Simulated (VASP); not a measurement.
Data:

```
Na3SbSe4
1.0
   -3.74546     3.74546     3.74546
    3.74546    -3.74546     3.74546
    3.74546     3.74546    -3.74546
Na Sb Se
3 1 4
Direct
  0.50000   0.00000   0.50000
  0.00000   0.50000   0.50000
  0.50000   0.50000   0.00000
  0.00000   0.00000   0.00000
  0.00000   0.00000   0.38418
  0.00000   0.38418   0.00000
  0.61582   0.61582   0.61582
  0.38418   0.00000   0.00000
```

Computed with PBEsol GGA, VASP's PBE PAW potentials (set 64) (plane waves; VASP 6.6.1). Run with 300 eV cut-off, 4×4×4 Γ-centred mesh, Gaussian smearing of 0.010 eV, potentials Na_pv Sb Se.

Unless said otherwise, spin-orbit coupling is left out, though it shifts the bands of the heavy elements here.

### Question
Give the energies of bands 16 to 29 at the high-symmetry points, in eV from the valence-band maximum.

### Answer

```json
[
 {"band": "16", "Γ": "-4.29", "H": "-3.02", "N": "-3.69", "P": "-3.85"},
 {"band": "17", "Γ": "-4.29", "H": "-2.95", "N": "-2.94", "P": "-3.85"},
 {"band": "18", "Γ": "-1.89", "H": "-2.95", "N": "-2.24", "P": "-1.53"},
 {"band": "19", "Γ": "-1.89", "H": "-2.95", "N": "-2.14", "P": "-1.53"},
 {"band": "20", "Γ": "-1.89", "H": "-1.89", "N": "-1.64", "P": "-1.37"},
 {"band": "21", "Γ": "-0.73", "H": "-1.89", "N": "-1.62", "P": "-1.37"},
 {"band": "22", "Γ": "-0.73", "H": "-1.89", "N": "-1.02", "P": "-1.37"},
 {"band": "23", "Γ": "-0.53", "H": "0.00", "N": "-0.85", "P": "-0.98"},
 {"band": "24", "Γ": "-0.53", "H": "0.00", "N": "-0.72", "P": "-0.98"},
 {"band": "25", "Γ": "-0.53", "H": "0.00", "N": "-0.49", "P": "-0.98"},
 {"band": "26", "Γ": "1.28", "H": "1.02", "N": "1.71", "P": "1.42"},
 {"band": "27", "Γ": "3.50", "H": "3.11", "N": "2.91", "P": "3.11"},
 {"band": "28", "Γ": "4.29", "H": "3.11", "N": "3.33", "P": "3.11"},
 {"band": "29", "Γ": "4.29", "H": "3.11", "N": "4.11", "P": "3.11"}
]
```

The gap is direct, 1.02 eV, from the valence maximum at H to the conduction minimum at H.

The structure comes from a computed database's Na3SbSe4 entry (I-43m); how it stands against other phases isn't given here. The cell was not relaxed at this level.
